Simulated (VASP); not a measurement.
Calculation: PBE GGA, VASP's PBE PAW potentials (set 64) (plane waves; VASP).

Input for VASP

KPOINTS:
```
Automatic mesh
0
Gamma
1 1 1
0 0 0
```

**POSCAR**
```
BeIn31P32
1
   11.9995217332     0.0000000000     0.0000000000
    0.0000000000    11.9995217332    -0.0000000000
   -0.0000000000    -0.0000000000    11.9995217332
In P Be
31 32 1
Direct
  0.5000000000   0.0000000000   0.0000000000
  0.7500000000   0.2500000000   0.0000000000
  0.7500000000   0.0000000000   0.2500000000
  0.0000000000   0.0000000000   0.0000000000
  0.2500000000   0.2500000000   0.0000000000
  0.5000000000   0.5000000000   0.0000000000
  0.7500000000   0.7500000000   0.0000000000
  0.2500000000   0.0000000000   0.2500000000
  0.5000000000   0.2500000000   0.2500000000
  0.7500000000   0.5000000000   0.2500000000
  0.5000000000   0.0000000000   0.5000000000
  0.7500000000   0.2500000000   0.5000000000
  0.7500000000   0.0000000000   0.7500000000
  0.0000000000   0.5000000000   0.0000000000
  0.2500000000   0.7500000000   0.0000000000
  0.0000000000   0.2500000000   0.2500000000
  0.2500000000   0.5000000000   0.2500000000
  0.5000000000   0.7500000000   0.2500000000
  0.0000000000   0.0000000000   0.5000000000
  0.2500000000   0.2500000000   0.5000000000
  0.7500000000   0.7500000000   0.5000000000
  0.2500000000   0.0000000000   0.7500000000
  0.5000000000   0.2500000000   0.7500000000
  0.7500000000   0.5000000000   0.7500000000
  0.0000000000   0.7500000000   0.2500000000
  0.0000000000   0.5000000000   0.5000000000
  0.2500000000   0.7500000000   0.5000000000
  0.0000000000   0.2500000000   0.7500000000
  0.2500000000   0.5000000000   0.7500000000
  0.5000000000   0.7500000000   0.7500000000
  0.0000000000   0.7500000000   0.7500000000
  0.6250000000   0.1250000000   0.1250000000
  0.8750000000   0.3750000000   0.1250000000
  0.8750000000   0.1250000000   0.3750000000
  0.1250000000   0.1250000000   0.1250000000
  0.3750000000   0.3750000000   0.1250000000
  0.6250000000   0.6250000000   0.1250000000
  0.8750000000   0.8750000000   0.1250000000
  0.3750000000   0.1250000000   0.3750000000
  0.6253970000   0.3789800000   0.3783840000
  0.8750000000   0.6250000000   0.3750000000
  0.6250000000   0.1250000000   0.6250000000
  0.8750000000   0.3750000000   0.6250000000
  0.8750000000   0.1250000000   0.8750000000
  0.1250000000   0.6250000000   0.1250000000
  0.3750000000   0.8750000000   0.1250000000
  0.1250000000   0.3750000000   0.3750000000
  0.3759010000   0.6266260000   0.3753440000
  0.6250000000   0.8750000000   0.3750000000
  0.1250000000   0.1250000000   0.6250000000
  0.3760340000   0.3789900000   0.6264110000
  0.6229730000   0.6215120000   0.6264810000
  0.8750000000   0.8750000000   0.6250000000
  0.3750000000   0.1250000000   0.8750000000
  0.6250000000   0.3750000000   0.8750000000
  0.8750000000   0.6250000000   0.8750000000
  0.1250000000   0.8750000000   0.3750000000
  0.1250000000   0.6250000000   0.6250000000
  0.3750000000   0.8750000000   0.6250000000
  0.1250000000   0.3750000000   0.8750000000
  0.3750000000   0.6250000000   0.8750000000
  0.6250000000   0.8750000000   0.8750000000
  0.1250000000   0.8750000000   0.8750000000
  0.4995470000   0.4976530000   0.5032850000
```

### INCAR
```
NELECT  =  257.0
ISMEAR  =  0
EDIFFG  =  -0.03
GGA  =  PE
EDIFF  =  1E-5
LCHARG  =  .False.
NUPDOWN  =  1
SIGMA  =  0.05
ALGO  =  Fast   # Davidson, then RMM-DIIS
LWAVE  =  .False.
ISPIN  =  2   # spin-polarised
SYSTEM  =  BeIn31P32
PREC  =  Normal
LMAXMIX  =  4
ENCUT  =  400
NSW  =  60   # most ionic steps
ISIF  =  2   # forces and stress, cell fixed
IBRION  =  2
LREAL  =  Auto   # projection in real space or not
LASPH  =  .True.   # aspherical one-centre terms
NELMIN  =  4
NELM  =  100   # most electronic steps
ISYM  =  0
MAGMOM  =  64*0.0156
LORBIT  =  10
```

POTCAR, in this order: In P Be (PBE.64 set). Program: vasp_gam.

The resulting files:

### OSZICAR
```
...
RMM:   2    -0.256690339843E+03   -0.66381E-02   -0.98437E-02   644   0.579E-01    0.152E-01
RMM:   3    -0.256691542295E+03   -0.12025E-02   -0.18272E-02   651   0.264E-01    0.145E-01
RMM:   4    -0.256691659383E+03   -0.11709E-03   -0.30727E-03   694   0.113E-01    0.108E-01
RMM:   5    -0.256691641361E+03    0.18022E-04   -0.82876E-04   642   0.540E-02    0.255E-02
RMM:   6    -0.256691659607E+03   -0.18246E-04   -0.22481E-04   637   0.275E-02    0.160E-02
RMM:   7    -0.256691653402E+03    0.62053E-05   -0.63367E-05   514   0.131E-02
   4 F= -.25669165E+03 E0= -.25669165E+03  d E =-.761446E+00  mag=     1.0000
       N       E                     dE             d eps       ncg     rms          rms(c)
DAV:   1    -0.256785564693E+03   -0.93905E-01   -0.14178E+01   660   0.613E+00    0.238E+00
RMM:   2    -0.256854688370E+03   -0.69124E-01   -0.95712E-01   644   0.191E+00    0.472E-01
RMM:   3    -0.256866080628E+03   -0.11392E-01   -0.16858E-01   650   0.870E-01    0.502E-01
RMM:   4    -0.256866338905E+03   -0.25828E-03   -0.27320E-02   672   0.382E-01    0.366E-01
RMM:   5    -0.256866138149E+03    0.20076E-03   -0.88938E-03   646   0.186E-01    0.864E-02
RMM:   6    -0.256866361657E+03   -0.22351E-03   -0.25325E-03   759   0.921E-02    0.707E-02
RMM:   7    -0.256866333956E+03    0.27702E-04   -0.42120E-04   666   0.349E-02    0.611E-02
RMM:   8    -0.256866356928E+03   -0.22972E-04   -0.94063E-05   585   0.188E-02    0.322E-02
RMM:   9    -0.256866348083E+03    0.88455E-05   -0.40412E-05   455   0.106E-02
   5 F= -.25686635E+03 E0= -.25686635E+03  d E =-.174695E+00  mag=     1.0000
       N       E                     dE             d eps       ncg     rms          rms(c)
DAV:   1    -0.256868683469E+03   -0.23265E-02   -0.11918E+00   710   0.175E+00    0.612E-01
RMM:   2    -0.256874352186E+03   -0.56687E-02   -0.78812E-02   644   0.547E-01    0.137E-01
RMM:   3    -0.256875212168E+03   -0.85998E-03   -0.13682E-02   649   0.249E-01    0.123E-01
RMM:   4    -0.256875257986E+03   -0.45818E-04   -0.23171E-03   679   0.109E-01    0.960E-02
RMM:   5    -0.256875233665E+03    0.24321E-04   -0.68273E-04   649   0.520E-02    0.258E-02
RMM:   6    -0.256875252837E+03   -0.19172E-04   -0.19609E-04   684   0.260E-02    0.160E-02
RMM:   7    -0.256875250795E+03    0.20417E-05   -0.43041E-05   470   0.112E-02
   6 F= -.25687525E+03 E0= -.25687525E+03  d E =-.183597E+00  mag=     1.0000
       N       E                     dE             d eps       ncg     rms          rms(c)
DAV:   1    -0.256928798271E+03   -0.53545E-01   -0.26242E+00   660   0.286E+00    0.103E+00
RMM:   2    -0.256943104263E+03   -0.14306E-01   -0.20129E-01   645   0.923E-01    0.256E-01
RMM:   3    -0.256946856394E+03   -0.37521E-02   -0.48177E-02   715   0.436E-01    0.238E-01
RMM:   4    -0.256946295995E+03    0.56040E-03   -0.46115E-03   646   0.166E-01    0.148E-01
RMM:   5    -0.256946252149E+03    0.43846E-04   -0.43578E-03   645   0.114E-01    0.598E-02
RMM:   6    -0.256946201146E+03    0.51002E-04   -0.52894E-04   649   0.544E-02    0.519E-02
RMM:   7    -0.256946098845E+03    0.10230E-03   -0.26464E-04   657   0.285E-02    0.285E-02
RMM:   8    -0.256946104644E+03   -0.57987E-05   -0.25809E-04   658   0.202E-02    0.997E-03
RMM:   9    -0.256946102312E+03    0.23318E-05   -0.36930E-05   472   0.118E-02
   7 F= -.25694610E+03 E0= -.25694610E+03  d E =-.708515E-01  mag=     1.0000
       N       E                     dE             d eps       ncg     rms          rms(c)
DAV:   1    -0.256949359610E+03   -0.32550E-02   -0.23049E-01   750   0.849E-01    0.308E-01
RMM:   2    -0.256950648314E+03   -0.12887E-02   -0.18161E-02   645   0.276E-01    0.768E-02
RMM:   3    -0.256950998185E+03   -0.34987E-03   -0.44266E-03   719   0.131E-01    0.724E-02
RMM:   4    -0.256950946314E+03    0.51872E-04   -0.41765E-04   646   0.498E-02    0.450E-02
RMM:   5    -0.256950943472E+03    0.28419E-05   -0.42436E-04   645   0.349E-02    0.185E-02
RMM:   6    -0.256950938514E+03    0.49575E-05   -0.51691E-05   533   0.167E-02
   8 F= -.25695094E+03 E0= -.25695094E+03  d E =-.756877E-01  mag=     1.0000
       N       E                     dE             d eps       ncg     rms          rms(c)
DAV:   1    -0.256950967590E+03   -0.24118E-04   -0.10029E-02   760   0.180E-01    0.709E-02
RMM:   2    -0.256951027913E+03   -0.60324E-04   -0.97103E-04   645   0.618E-02    0.181E-02
RMM:   3    -0.256951051634E+03   -0.23721E-04   -0.27300E-04   723   0.303E-02    0.168E-02
RMM:   4    -0.256951048899E+03    0.27348E-05   -0.24256E-05   404   0.116E-02
   9 F= -.25695105E+03 E0= -.25695105E+03  d E =-.757981E-01  mag=     1.0000
       N       E                     dE             d eps       ncg     rms          rms(c)
DAV:   1    -0.256959868736E+03   -0.88171E-02   -0.68874E-01   676   0.144E+00    0.509E-01
RMM:   2    -0.256964032390E+03   -0.41637E-02   -0.52138E-02   644   0.469E-01    0.116E-01
RMM:   3    -0.256964985110E+03   -0.95272E-03   -0.10910E-02   690   0.219E-01    0.110E-01
RMM:   4    -0.256964904415E+03    0.80695E-04   -0.12931E-03   654   0.892E-02    0.655E-02
RMM:   5    -0.256964893846E+03    0.10569E-04   -0.81763E-04   647   0.527E-02    0.242E-02
RMM:   6    -0.256964887684E+03    0.61625E-05   -0.11713E-04   647   0.249E-02    0.179E-02
RMM:   7    -0.256964882834E+03    0.48501E-05   -0.33059E-05   442   0.119E-02
  10 F= -.25696488E+03 E0= -.25696488E+03  d E =-.138339E-01  mag=     1.0000
       N       E                     dE             d eps       ncg     rms          rms(c)
DAV:   1    -0.256965220965E+03   -0.33328E-03   -0.66859E-02   734   0.449E-01    0.163E-01
RMM:   2    -0.256965654925E+03   -0.43396E-03   -0.53083E-03   644   0.149E-01    0.365E-02
RMM:   3    -0.256965742083E+03   -0.87158E-04   -0.10325E-03   678   0.691E-02    0.338E-02
RMM:   4    -0.256965734570E+03    0.75132E-05   -0.13915E-04   658   0.290E-02    0.193E-02
RMM:   5    -0.256965734028E+03    0.54212E-06   -0.65529E-05   616   0.159E-02
  11 F= -.25696573E+03 E0= -.25696573E+03  d E =-.146851E-01  mag=     1.0000
       N       E                     dE             d eps       ncg     rms          rms(c)
DAV:   1    -0.256967974014E+03   -0.22394E-02   -0.29008E-01   676   0.940E-01    0.320E-01
RMM:   2    -0.256969684872E+03   -0.17109E-02   -0.21247E-02   644   0.300E-01    0.705E-02
RMM:   3    -0.256970093608E+03   -0.40874E-03   -0.44694E-03   685   0.142E-01    0.781E-02
RMM:   4    -0.256970072534E+03    0.21074E-04   -0.53259E-04   654   0.579E-02    0.532E-02
RMM:   5    -0.256970061425E+03    0.11109E-04   -0.43672E-04   646   0.361E-02    0.169E-02
RMM:   6    -0.256970056490E+03    0.49352E-05   -0.54010E-05   535   0.168E-02
  12 F= -.25697006E+03 E0= -.25697006E+03  d E =-.432246E-02  mag=     1.0000
       N       E                     dE             d eps       ncg     rms          rms(c)
DAV:   1    -0.256970026991E+03    0.34433E-04   -0.46778E-02   758   0.379E-01    0.131E-01
RMM:   2    -0.256970306916E+03   -0.27992E-03   -0.36314E-03   644   0.123E-01    0.305E-02
RMM:   3    -0.256970389598E+03   -0.82683E-04   -0.85702E-04   701   0.596E-02    0.346E-02
RMM:   4    -0.256970387176E+03    0.24224E-05   -0.92095E-05   615   0.237E-02
  13 F= -.25697039E+03 E0= -.25697039E+03  d E =-.465315E-02  mag=     1.0000
       N       E                     dE             d eps       ncg     rms          rms(c)
DAV:   1    -0.256971134425E+03   -0.74483E-03   -0.11698E-01   680   0.599E-01    0.199E-01
RMM:   2    -0.256971737154E+03   -0.60273E-03   -0.78301E-03   644   0.185E-01    0.445E-02
RMM:   3    -0.256971888780E+03   -0.15163E-03   -0.16589E-03   678   0.881E-02    0.466E-02
RMM:   4    -0.256971887926E+03    0.85407E-06   -0.22573E-04   655   0.366E-02    0.310E-02
RMM:   5    -0.256971887241E+03    0.68505E-06   -0.12230E-04   643   0.208E-02    0.105E-02
RMM:   6    -0.256971886211E+03    0.10300E-05   -0.18158E-05   394   0.964E-03
  14 F= -.25697189E+03 E0= -.25697189E+03  d E =-.149903E-02  mag=     1.0000
```

File OUTCAR:
```
------------------------ aborting loop because EDIFF is reached ----------------------------------------
  FORCE on cell =-STRESS in cart. coord.  units (eV):
  Direction    XX          YY          ZZ          XY          YZ          ZX
  --------------------------------------------------------------------------------------
  Total       12.8761910     12.9026037     12.8690838     -0.0426079     -0.0226831     -0.0153138
  in kB       11.9400510     11.9645434     11.9334605     -0.0395102     -0.0210339     -0.0142004
  external PRESSURE =      11.9460183 kB  Pullay stress =       0.0000000 kB
  volume of cell :     1727.79
      direct lattice vectors                 reciprocal lattice vectors
    11.999521733  0.000000000  0.000000000     0.083336655  0.000000000  0.000000000
     0.000000000 11.999521733  0.000000000     0.000000000  0.083336655  0.000000000
     0.000000000  0.000000000 11.999521733     0.000000000  0.000000000  0.083336655
  FREE ENERGIE OF THE ION-ELECTRON SYSTEM (eV)
  ---------------------------------------------------
  free  energy   TOTEN  =      -256.9718862106 eV

  energy  without entropy=     -256.9718861628  energy(sigma->0) =     -256.97188619

 total charge

# of ion       s       p       d       tot
------------------------------------------
    1        1.175   1.323   0.208   2.706
    2        1.176   1.359   0.214   2.749
    3        1.176   1.358   0.214   2.748
    4        1.176   1.359   0.214   2.749
    5        1.176   1.358   0.214   2.748
    6        1.176   1.374   0.218   2.767
    7        1.176   1.358   0.214   2.748
    8        1.176   1.357   0.214   2.747
    9        1.174   1.344   0.209   2.728
   10        1.174   1.345   0.210   2.728
   11        1.176   1.374   0.218   2.768
   12        1.174   1.345   0.209   2.728
   13        1.176   1.358   0.214   2.748
   14        1.175   1.322   0.208   2.705
   15        1.176   1.357   0.214   2.746
   16        1.176   1.359   0.214   2.748
   17        1.174   1.344   0.209   2.728
   18        1.174   1.344   0.209   2.728
   19        1.175   1.323   0.208   2.706
   20        1.174   1.344   0.209   2.728
   21        1.175   1.345   0.210   2.729
   22        1.176   1.358   0.214   2.748
   23        1.174   1.344   0.209   2.728
   24        1.174   1.343   0.209   2.726
   25        1.176   1.358   0.214   2.747
   26        1.176   1.374   0.218   2.768
   27        1.174   1.344   0.209   2.728
   28        1.176   1.358   0.214   2.748
   29        1.174   1.343   0.209   2.727
   30        1.174   1.344   0.209   2.727
   31        1.176   1.357   0.214   2.747
   32        1.036   1.470   0.000   2.507
   33        1.036   1.470   0.000   2.507
   34        1.036   1.470   0.000   2.507
   35        1.036   1.475   0.000   2.511
   36        1.035   1.478   0.000   2.513
   37        1.035   1.478   0.000   2.513
   38        1.036   1.475   0.000   2.511
   39        1.035   1.478   0.000   2.513
   40        1.035   1.464   0.000   2.500
   41        1.035   1.478   0.000   2.513
   42        1.035   1.478   0.000   2.513
   43        1.035   1.478   0.000   2.513
   44        1.035   1.476   0.000   2.511
   45        1.036   1.470   0.000   2.506
   46        1.036   1.470   0.000   2.506
   47        1.035   1.478   0.000   2.513
   48        1.035   1.464   0.000   2.500
   49        1.035   1.478   0.000   2.513
   50        1.036   1.470   0.000   2.506
   51        1.035   1.465   0.000   2.500
   52        1.035   1.465   0.000   2.500
   53        1.036   1.470   0.000   2.506
   54        1.036   1.470   0.000   2.506
   55        1.035   1.478   0.000   2.513
   56        1.036   1.470   0.000   2.506
   57        1.036   1.470   0.000   2.506
   58        1.035   1.478   0.000   2.513
   59        1.035   1.478   0.000   2.513
   60        1.036   1.470   0.000   2.506
   61        1.035   1.478   0.000   2.513
   62        1.036   1.470   0.000   2.506
   63        1.036   1.475   0.000   2.511
   64        0.358   0.537   0.000   0.895
--------------------------------------------------
tot         69.929  89.544   6.570 166.043

 magnetization (x)

# of ion       s       p       d       tot
------------------------------------------
    1        0.014   0.000  -0.000   0.014
    2        0.013   0.000  -0.000   0.013
    3        0.013   0.000  -0.000   0.013
    4        0.014   0.000  -0.000   0.013
    5        0.013   0.000  -0.000   0.013
    6        0.013   0.000  -0.000   0.013
    7        0.013   0.000  -0.000   0.013
    8        0.013   0.000  -0.000   0.013
    9        0.012   0.000  -0.000   0.013
   10        0.012   0.000  -0.000   0.013
   11        0.013   0.000  -0.000   0.013
   12        0.012   0.000  -0.000   0.013
   13        0.013   0.000  -0.000   0.013
   14        0.014   0.000  -0.000   0.014
   15        0.013   0.000  -0.000   0.013
   16        0.013   0.000  -0.000   0.013
   17        0.012   0.000  -0.000   0.013
...
```
(Selected blocks of OUTCAR.)

File CONTCAR:
```
BeIn31P32
   1.00000000000000
    11.9995217331999999    0.0000000000000000    0.0000000000000000
     0.0000000000000000   11.9995217331999999    0.0000000000000000
     0.0000000000000000    0.0000000000000000   11.9995217331999999
  In              P               Be
    31    32     1
Direct
     0.4999927996880561    0.0004625468299043    0.0002165454925691
     0.7493685397862270    0.2506618045874480    0.0005054582241746
     0.7491641088023125    0.0001746120436151    0.2509332813700903
     0.9999982234940755    0.0000997642616680    0.0000761546075945
     0.2508163367680645    0.2509093968051275    0.9998471413809522
     0.4999519130053702    0.4999549007000806    0.0003192877964517
     0.7491494074909836    0.7492132405355911    0.9997402945214250
     0.2508623536393235    0.9998823286260813    0.2508870332001226
     0.5022577576873674    0.2567319720260305    0.2568548751507144
     0.7434209043304759    0.4980743055601684    0.2566994664101364
     0.4999656821059917    0.9999579577042388    0.5000700500048219
     0.7435055128689076    0.2565493029378538    0.4980615154212754
     0.7491581805484131    0.9998167338833097    0.7492746273504050
     0.9998021742565758    0.4999659539713175    0.0004568818780661
     0.2507293579679261    0.7493480814582012    0.0005041557337798
     0.9998407907371984    0.2508930204201961    0.2508574245796741
     0.2567059243060789    0.5022379800743761    0.2568058037966272
     0.4979620368936683    0.7435472066067751    0.2565564593534613
     0.9997127053665910    0.0002079094560431    0.4999522252644304
     0.2565503749596576    0.2565969470589152    0.5022200822438599
     0.7433191215973337    0.7432971666803467    0.5023725975147089
     0.2508217807859813    0.0001959963331967    0.7491928902783973
     0.4979928016752362    0.2564773920258561    0.7436292464345654
     0.7435940978786044    0.5020145364467357    0.7436900009681745
     0.0002619334640363    0.7493192561745583    0.2508785645927687
     0.0000517851078680    0.4999429244954725    0.5000412618775315
     0.2564281788931886    0.7436073236403260    0.4979338759348403
     0.0004443072566601    0.2506708270440077    0.7493660453261783
     0.2563347056063026    0.4979942300562262    0.7436456351806399
     0.5020876774464591    0.7435287218545338    0.7436953074401950
     0.9996340241129116    0.7493593325426902    0.7491337127611120
     0.6234634820375861    0.1274364422369299    0.1276172500404679
     0.8725983483594764    0.3765750446529314    0.1275324671603551
     0.8727027241645160    0.1273950941999627    0.3765874382482323
     0.1253878182762951    0.1255325770899044    0.1254282811055475
     0.3754038387589397    0.3753425508864243    0.1262579905314778
     0.6246261984581911    0.6246675900091627    0.1260654648630863
     0.8745732662205526    0.8746200959164063    0.1254372699565810
     0.3754452673713378    0.1260985988179974    0.3755287350098233
     0.6098675579182036    0.3905008284522088    0.3906234072926009
     0.8740026629240399    0.6246953194073115    0.3756176063301128
     0.6245808407012875    0.1259775155732007    0.6246679972555254
     0.8741662516188458    0.3752921612392781    0.6247094637652626
     0.8745941230294711    0.1254344732316328    0.8747182158346863
     0.1273132232241497    0.6234144847381758    0.1275331503185614
     0.3766903102325065    0.8729157533279625    0.1273271291117144
     0.1261087340913574    0.3754090344579471    0.3754621753643143
     0.3904194578876448    0.6099071600930454    0.3904806928097769
     0.6246789161212478    0.8739430436236693    0.3755933777890175
     0.1273086447640323    0.1272250778828207    0.6233486711912498
     0.3901183694813035    0.3903488523188426    0.6101921345312069
     0.6097213769985083    0.6096602414208689    0.6102317639463595
     0.8725546598009799    0.8728161131717359    0.6233550186865261
     0.3765308915625130    0.1273087940274690    0.8727965868524332
     0.6246237003485385    0.3753002317758442    0.8742721731009451
     0.8728853325603086    0.6235257173650693    0.8729028762993006
     0.1271433647988367    0.8729823306037767    0.3766335327387473
     0.1259579092444195    0.6247877956329375    0.6245416181350667
     0.3754310321299774    0.8740070507989628    0.6246848613960654
     0.1270824418645199    0.3766078644241890    0.8730329202152076
     0.3753646931142454    0.6246243007922815    0.8742545601521701
     0.6233418427930535    0.8729936266743601    0.8729676212188066
     0.1253581298462179    0.8747119575668149    0.8746553347644634
     0.4999210907690464    0.5000096047489900    0.5004293118945535
```

The cell is charged, with a uniform compensating background. The supercell is sampled at Γ alone, which is coarse: total energies, pressure and levels can be off, energies of defects by several tenths of an eV.

The cell is a supercell with a defect, built from InP (zinc blende): Be_In, charge -2. Be on an In site is a single acceptor, already full at charge -1. The further electron goes into the conduction band and spreads over the whole cell, as the small, nearly even site moments show, so this is not a bound charge state of the defect.
